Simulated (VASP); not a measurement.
CuF (relaxed from the NiAs type structure, space group P6_3/mmc) is relaxed at rising pressure, each step from the one before. Symmetry mostly holds the structure type, and other phases were not tried. The mesh follows the cell, and a change of mesh leaves a small step in the series. Between 0 and 5 GPa the cell jumps to another shape of the same symmetry (a from 3.14 to 2.66 Å, c from 5.32 to 6.47 Å), which has the lower energy even before the pressure term. The 0 GPa row, and so H(0), is therefore not the lowest state of this structure type at zero pressure, and the first drop in volume is not plain compression.

Consider the following.

```cif
data_Cu2F2
_chemical_formula_sum 'Cu2 F2'
_space_group_name_H-M_alt 'P 1'
_space_group_IT_number 1
_cell_length_a 3.13567
_cell_length_b 3.13567
_cell_length_c 5.32212
_cell_angle_alpha 90.000
_cell_angle_beta 90.000
_cell_angle_gamma 120.000
loop_
_space_group_symop_operation_xyz
  'x, y, z'
loop_
_atom_site_label
_atom_site_type_symbol
_atom_site_fract_x
_atom_site_fract_y
_atom_site_fract_z
_atom_site_occupancy
Cu1 Cu 0.00000 0.00000 0.00000 1
Cu2 Cu 0.00000 0.00000 0.50000 1
F1 F 0.33333 0.66667 0.25000 1
F2 F 0.66667 0.33333 0.75000 1
```

Level of theory: PBEsol GGA, VASP's PBE PAW potentials (set 64) (plane waves; VASP 6.6.1). Numerical set-up: 620 eV cut-off, 11×11×6 Γ-centred mesh, first-order Methfessel-Paxton smearing of 0.10 eV, potentials Cu F.

```tsv
P (GPa)	V (Å³/atom)	H − H(0) (eV/atom)	space group	gap on the mesh (eV)	k-mesh
0	11.33	0.000	P6_3/mmc	0.00	11×11×6
5	9.95	0.275	P6_3/mmc	0.00	13×13×5
10	___	___	P6_3/mmc	0.00	13×13×5
20	9.04	1.162	P6_3/mmc	0.00	14×14×5
30	8.63	1.714	P6_3/mmc	0.00	14×14×5
45	___	___	P6_3/mmc	0.00	14×14×5
```

Question: Some entries are withheld; supply them.

Answer: 
- 10, V (Å³/atom): 9.56
- 10, H − H(0) (eV/atom): 0.580
- 45, V (Å³/atom): 8.18
- 45, H − H(0) (eV/atom): 2.503

Pressures at which the relaxation failed are left out.

The structure was generated: CuF was put into the NiAs type type (P6_3/mmc), which need not be its known phase.
